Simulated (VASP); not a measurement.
Crystal: HfTaN3.

```
Hf Ta N
1.0
     0.00000    4.24783    4.24783
     4.24783    0.00000    4.24783
     4.24783    4.24783    0.00000
Hf Ta N
2 2 6
Direct
  0.50000 0.50000 0.50000
  0.00000 0.00000 0.00000
  0.75000 0.75000 0.75000
  0.25000 0.25000 0.25000
  0.75762 0.24238 0.24238
  0.24238 0.24238 0.75762
  0.24238 0.75762 0.75762
  0.24238 0.75762 0.24238
  0.75762 0.24238 0.75762
  0.75762 0.75762 0.24238
```

The cell was built by a generator and needn't be a form met in nature.

- Program: VASP 6.6.1
- Task: relaxation of cell and atoms
- Functional: PBE
- Potentials or basis: VASP PAW PBE potentials, release 64 (Hf_pv, Ta_pv, N)
- Cutoff: 520 eV
- k mesh: 3 × 3 × 3
- Occupations: gaussian, width 0.15 eV
- Spin: no spin polarisation

At the start: pressure -18.0 GPa; volume 15.33 Å³/atom.

How do energy, volume and symmetry change on relaxing?

Over 4 steps the energy falls by 186.5 meV/atom and the volume is 13.25 Å³/atom (-13.6 %); space group Pm-3m (No. 221, to 0.05 Å).

The path:
```
step  energy change (eV)  largest force (eV/Å)  pressure (GPa)  volume (Å³)
   1              0.0000                2.4598          -17.96       153.30
   2             -0.2901                3.6553           26.49       118.25
   3             -1.8627                0.1792           -0.75       133.01
   4             -1.8649                0.0687            0.32       132.45
```

Final structure:
```
CELL_PARAMETERS angstrom
0.00000 4.04584 4.04584
4.04584 0.00000 4.04584
4.04584 4.04584 0.00000
ATOMIC_POSITIONS crystal
Hf 0.50000 0.50000 0.50000
Hf 0.00000 0.00000 0.00000
Ta 0.75000 0.75000 0.75000
Ta 0.25000 0.25000 0.25000
N 0.75015 0.24985 0.24985
N 0.24985 0.24985 0.75015
N 0.24985 0.75015 0.75015
N 0.24985 0.75015 0.24985
N 0.75015 0.24985 0.75015
N 0.75015 0.75015 0.24985
```

Caveat: the k mesh is coarse (spacing up to 0.43 Å⁻¹), so the values aren't converged.

Cost: the PBE cell relaxation behind this (10 atoms in its input) took 43 s on 2 MPI ranks of Intel Xeon 6975P-C (Granite Rapids). Launch command: `mpirun -np 2 vasp_std > vasp.out`. The host was shared with other jobs.
